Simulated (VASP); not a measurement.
Calculation: PBEsol GGA, VASP's PBE PAW potentials (set 64) (plane waves; VASP).

A VASP calculation is set up with these files.

POSCAR:
```
HgO
1.0
  3.6050552412   0.0000000000   0.0000000000
 -1.8025276206   3.1220692479   0.0000000000
  0.0000000000   0.0000000000   8.7923125210
Hg O
3 3
Cart
  0.4331516140   0.7502405612   4.3961562605
  2.7387520132   0.0000000000   7.3269241701
  2.2356792346   2.3718286867   1.4653883509
  0.9755078402   1.6896290487   0.0000000000
  1.6540395609   0.0000000000   2.9307679096
  2.7780354608   1.4324401992   5.8615446114
```

### INCAR
```
! general
SYSTEM =HgO
PREC   =Accurate
ENCUT  =520
LREAL  =.FALSE.
LASPH  =.TRUE.

! electronic loop
EDIFF  =1E-6
NELM   =100
ALGO   =Normal
LMAXMIX=6

! smearing
ISMEAR =0
SIGMA  =0.05

! functional
GGA    =PS

! ions
IBRION =2
NSW    =60
ISIF   =3
EDIFFG =-0.02

! output
LWAVE  =.FALSE.
LCHARG =.FALSE.
```

### KPOINTS
```
Automatic mesh
0
G
 6 6 3
0 0 0
```

POTCAR, in this order: Hg O (PBE.64 set). Program: vasp_std.

What VASP printed:

**OUTCAR**
```
 ion  position               nearest neighbor table
   1  0.240  0.240  0.500-   5 2.05   6 2.05   5 2.85   6 2.85   6 2.90   5 2.90   3 3.29   2 3.29
                             2 3.80   3 3.80   3 3.80   2 3.80
   2  0.760  0.000  0.833-   6 2.05   4 2.05   6 2.85   4 2.85   6 2.90   4 2.90   1 3.29   3 3.29
                             1 3.80   1 3.80   3 3.80   3 3.80
   3  0.000  0.760  0.167-   5 2.05   4 2.05   5 2.85   4 2.85   5 2.90   4 2.90   1 3.29   2 3.29
                             1 3.80   1 3.80   2 3.80   2 3.80
   4  0.541  0.541  0.000-   2 2.05   3 2.05   2 2.85   3 2.85   3 2.90   2 2.90
   5  0.459  0.000  0.333-   3 2.05   1 2.05   3 2.85   1 2.85   3 2.90   1 2.90
   6  0.000  0.459  0.667-   2 2.05   1 2.05   2 2.85   1 2.85   2 2.90   1 2.90
  LATTYP: Found a hexagonal cell.
 ALAT       =     3.6050552412
 C/A-ratio  =     2.4388842702
 Subroutine PRICEL returns:
 Original cell was already a primitive cell.
 Subroutine GETGRP returns: Found  6 space group operations
The static configuration has the point symmetry C_2 .
 The point group associated with its full space group is D_3 .
The dynamic configuration has the point symmetry C_2 .
 Subroutine INISYM returns: Found  6 space group operations
 Subroutine IBZKPT returns following result:
 Found     17 irreducible k-points:

 Following reciprocal coordinates:
            Coordinates               Weight
...
```

File OSZICAR:
```
       N       E                     dE             d eps       ncg     rms          rms(c)
DAV:   1     0.476799771206E+03    0.47680E+03   -0.28899E+04  1088   0.166E+03
DAV:   2     0.708909371167E+01   -0.46971E+03   -0.45549E+03  1208   0.426E+02
DAV:   3    -0.238129879321E+02   -0.30902E+02   -0.30689E+02  1288   0.113E+02
DAV:   4    -0.241509394898E+02   -0.33795E+00   -0.33770E+00  1128   0.128E+01
DAV:   5    -0.241540419973E+02   -0.31025E-02   -0.31010E-02  1312   0.107E+00    0.236E+01
DAV:   6    -0.194359808276E+02    0.47181E+01   -0.24506E+01  1640   0.531E+01    0.166E+01
DAV:   7    -0.192887030424E+02    0.14728E+00   -0.28489E+00  1096   0.133E+01    0.979E+00
DAV:   8    -0.192737679052E+02    0.14935E-01   -0.11565E+00  1216   0.661E+00    0.211E+00
DAV:   9    -0.191984640183E+02    0.75304E-01   -0.30900E-01  1480   0.418E+00    0.417E-01
DAV:  10    -0.192003759852E+02   -0.19120E-02   -0.28331E-02  1160   0.110E+00    0.182E-01
DAV:  11    -0.192003754884E+02    0.49676E-06   -0.10808E-03  1280   0.215E-01    0.823E-02
DAV:  12    -0.192003678247E+02    0.76637E-05   -0.27115E-04  1224   0.104E-01    0.180E-02
DAV:  13    -0.192003702000E+02   -0.23753E-05   -0.22798E-05  1232   0.304E-02    0.649E-03
DAV:  14    -0.192003703334E+02   -0.13335E-06   -0.20548E-06   984   0.876E-03
   1 F= -.19200370E+02 E0= -.19200370E+02  d E =-.192004E+02
       N       E                     dE             d eps       ncg     rms          rms(c)
DAV:   1    -0.192008920376E+02   -0.52184E-03   -0.92940E-02  1088   0.199E+00    0.169E-01
DAV:   2    -0.192007312567E+02    0.16078E-03   -0.27908E-03  1224   0.341E-01    0.440E-02
DAV:   3    -0.192007041295E+02    0.27127E-04   -0.86897E-05  1304   0.106E-01    0.343E-02
DAV:   4    -0.192007033669E+02    0.76260E-06   -0.10636E-05  1232   0.220E-02    0.219E-02
DAV:   5    -0.192007041447E+02   -0.77782E-06   -0.22892E-06   824   0.136E-02
   2 F= -.19200704E+02 E0= -.19200704E+02  d E =-.333811E-03
       N       E                     dE             d eps       ncg     rms          rms(c)
DAV:   1    -0.192030931244E+02   -0.23898E-02   -0.83575E-01  1088   0.597E+00    0.505E-01
DAV:   2    -0.192016551627E+02    0.14380E-02   -0.25489E-02  1208   0.103E+00    0.133E-01
DAV:   3    -0.192014050800E+02    0.25008E-03   -0.81194E-04  1344   0.327E-01    0.103E-01
DAV:   4    -0.192013912877E+02    0.13792E-04   -0.10042E-04  1192   0.672E-02    0.661E-02
DAV:   5    -0.192013871161E+02    0.41716E-05   -0.22623E-05  1256   0.407E-02    0.926E-03
DAV:   6    -0.192013882258E+02   -0.11097E-05   -0.76980E-06  1232   0.211E-02    0.460E-03
DAV:   7    -0.192013883386E+02   -0.11287E-06   -0.66980E-07   568   0.696E-03
   3 F= -.19201388E+02 E0= -.19201388E+02  d E =-.101801E-02
       N       E                     dE             d eps       ncg     rms          rms(c)
DAV:   1    -0.192081287120E+02   -0.67405E-02   -0.33397E+00  1088   0.119E+01    0.997E-01
DAV:   2    -0.192024626580E+02    0.56661E-02   -0.10424E-01  1200   0.206E+00    0.271E-01
DAV:   3    -0.192014306155E+02    0.10320E-02   -0.34040E-03  1360   0.673E-01    0.206E-01
DAV:   4    -0.192013678352E+02    0.62780E-04   -0.43020E-04  1184   0.138E-01    0.134E-01
DAV:   5    -0.192013394792E+02    0.28356E-04   -0.97723E-05  1264   0.812E-02    0.193E-02
DAV:   6    -0.192013413488E+02   -0.18696E-05   -0.33492E-05  1264   0.446E-02    0.902E-03
DAV:   7    -0.192013416368E+02   -0.28800E-06   -0.33604E-06  1032   0.150E-02
   4 F= -.19201342E+02 E0= -.19201342E+02  d E =-.971303E-03
       N       E                     dE             d eps       ncg     rms          rms(c)
DAV:   1    -0.192032964854E+02   -0.19551E-02   -0.83691E-01  1088   0.599E+00    0.510E-01
DAV:   2    -0.192018796515E+02    0.14168E-02   -0.24494E-02  1208   0.102E+00    0.131E-01
DAV:   3    -0.192016384679E+02    0.24118E-03   -0.74747E-04  1304   0.307E-01    0.106E-01
DAV:   4    -0.192016159828E+02    0.22485E-04   -0.88107E-05  1224   0.640E-02    0.659E-02
DAV:   5    -0.192015996170E+02    0.16366E-04   -0.19840E-05  1248   0.421E-02    0.858E-03
DAV:   6    -0.192015990738E+02    0.54327E-06   -0.67400E-06  1184   0.190E-02
   5 F= -.19201599E+02 E0= -.19201599E+02  d E =-.122874E-02
       N       E                     dE             d eps       ncg     rms          rms(c)
DAV:   1    -0.192035719526E+02   -0.19723E-02   -0.10370E-01  1088   0.237E+00    0.340E-01
DAV:   2    -0.192019421307E+02    0.16298E-02   -0.62838E-03  1088   0.609E-01    0.112E-01
DAV:   3    -0.192018249406E+02    0.11719E-03   -0.29345E-04  1280   0.182E-01    0.110E-01
DAV:   4    -0.192018089737E+02    0.15967E-04   -0.37609E-05  1144   0.442E-02    0.496E-02
DAV:   5    -0.192018064934E+02    0.24802E-05   -0.65785E-06  1280   0.281E-02    0.375E-03
DAV:   6    -0.192018069362E+02   -0.44279E-06   -0.21007E-06   688   0.106E-02
   6 F= -.19201807E+02 E0= -.19201807E+02  d E =-.207862E-03
       N       E                     dE             d eps       ncg     rms          rms(c)
DAV:   1    -0.192035118502E+02   -0.17054E-02   -0.96236E-02  1088   0.229E+00    0.329E-01
DAV:   2    -0.192019992276E+02    0.15126E-02   -0.58623E-03  1104   0.587E-01    0.106E-01
DAV:   3    -0.192018907286E+02    0.10850E-03   -0.27467E-04  1264   0.177E-01    0.105E-01
DAV:   4    -0.192018769536E+02    0.13775E-04   -0.34633E-05  1160   0.420E-02    0.492E-02
DAV:   5    -0.192018746196E+02    0.23340E-05   -0.64732E-06  1264   0.280E-02    0.359E-03
DAV:   6    -0.192018750592E+02   -0.43957E-06   -0.20919E-06   712   0.105E-02
   7 F= -.19201875E+02 E0= -.19201875E+02  d E =-.275985E-03
       N       E                     dE             d eps       ncg     rms          rms(c)
DAV:   1    -0.192020464057E+02   -0.17179E-03   -0.82698E-02  1088   0.159E+00    0.537E-02
DAV:   2    -0.192020529924E+02   -0.65867E-05   -0.49936E-04  1248   0.147E-01    0.192E-02
DAV:   3    -0.192020485640E+02    0.44284E-05   -0.10912E-05  1288   0.350E-02    0.119E-02
DAV:   4    -0.192020483242E+02    0.23976E-06   -0.21863E-06   728   0.955E-03
   8 F= -.19202048E+02 E0= -.19202048E+02  d E =-.173265E-03
       N       E                     dE             d eps       ncg     rms          rms(c)
DAV:   1    -0.192024571904E+02   -0.40863E-03   -0.74404E-01  1088   0.475E+00    0.159E-01
DAV:   2    -0.192025242945E+02   -0.67104E-04   -0.44966E-03  1248   0.438E-01    0.578E-02
DAV:   3    -0.192024834078E+02    0.40887E-04   -0.97884E-05  1296   0.105E-01    0.361E-02
DAV:   4    -0.192024781791E+02    0.52288E-05   -0.20895E-05  1272   0.287E-02    0.204E-02
DAV:   5    -0.192024782811E+02   -0.10199E-06   -0.37319E-06   968   0.139E-02
   9 F= -.19202478E+02 E0= -.19202478E+02  d E =-.603222E-03
       N       E                     dE             d eps       ncg     rms          rms(c)
DAV:   1    -0.192028378686E+02   -0.35969E-03   -0.29754E+00  1088   0.950E+00    0.315E-01
DAV:   2    -0.192031227201E+02   -0.28485E-03   -0.18333E-02  1248   0.877E-01    0.117E-01
DAV:   3    -0.192029563490E+02    0.16637E-03   -0.40788E-04  1296   0.218E-01    0.713E-02
DAV:   4    -0.192029325272E+02    0.23822E-04   -0.86010E-05  1256   0.581E-02    0.412E-02
DAV:   5    -0.192029297936E+02    0.27336E-05   -0.16018E-05  1232   0.278E-02    0.758E-03
DAV:   6    -0.192029304618E+02   -0.66817E-06   -0.34156E-06   904   0.144E-02
  10 F= -.19202930E+02 E0= -.19202930E+02  d E =-.105540E-02
```

OUTCAR:
```
------------------------ aborting loop because EDIFF is reached ----------------------------------------
  FORCE on cell =-STRESS in cart. coord.  units (eV):
  Direction    XX          YY          ZZ          XY          YZ          ZX
  --------------------------------------------------------------------------------------
  Total        0.0157660      0.0157660     -0.0225535      0.0000000      0.0000000      0.0000000
  in kB        0.2581057      0.2581057     -0.3692247      0.0000000      0.0000000      0.0000000
  external PRESSURE =       0.0489956 kB  Pullay stress =       0.0000000 kB
  volume of cell :       97.87
      direct lattice vectors                 reciprocal lattice vectors
     3.597470883  0.000000000 -0.000000000     0.277973063  0.160487832  0.000000000
    -1.798735441  3.115501002  0.000000000    -0.000000000  0.320975663  0.000000000
     0.000000000 -0.000000000  8.731893468     0.000000000 -0.000000000  0.114522698
  FREE ENERGIE OF THE ION-ELECTRON SYSTEM (eV)
  ---------------------------------------------------
  free  energy   TOTEN  =       -19.2029304618 eV

  energy  without entropy=      -19.2029304618  energy(sigma->0) =      -19.20293046

 reached required accuracy - stopping structural energy minimisation
```
(Selected blocks of OUTCAR.)

CONTCAR:
```
HgO
   1.00000000000000
     3.5974708825991750    0.0000000000000000   -0.0000000000000000
    -1.7987354412995875    3.1155010017731675    0.0000000000000000
     0.0000000000000000   -0.0000000000000000    8.7318934675105755
  Hg              O
     3     3
Direct
     0.2464021625940043    0.2464021625938576    0.5000000000000000
     0.7535978374058488    0.0000000000000000    0.8333330000000032
     0.0000000000001467    0.7535978374061423    0.1666669999999968
     0.5340392184271640    0.5340392184274877    0.0000000000000000
     0.4659607815731598    0.0000000000000000    0.3333330000000032
     0.9999999999996764    0.4659607815725123    0.6666669999999968
```

Without a dispersion term in the relaxation, distances and binding between the weakly bound layers, chains or molecules are unreliable, and so is what depends on them.

The structure comes from a computed database's HgO entry (P3_121); how it stands against other phases isn't given here. This run relaxes it. Symmetry was kept, so distortions that lower it aren't found. The start is the result of an earlier pass.
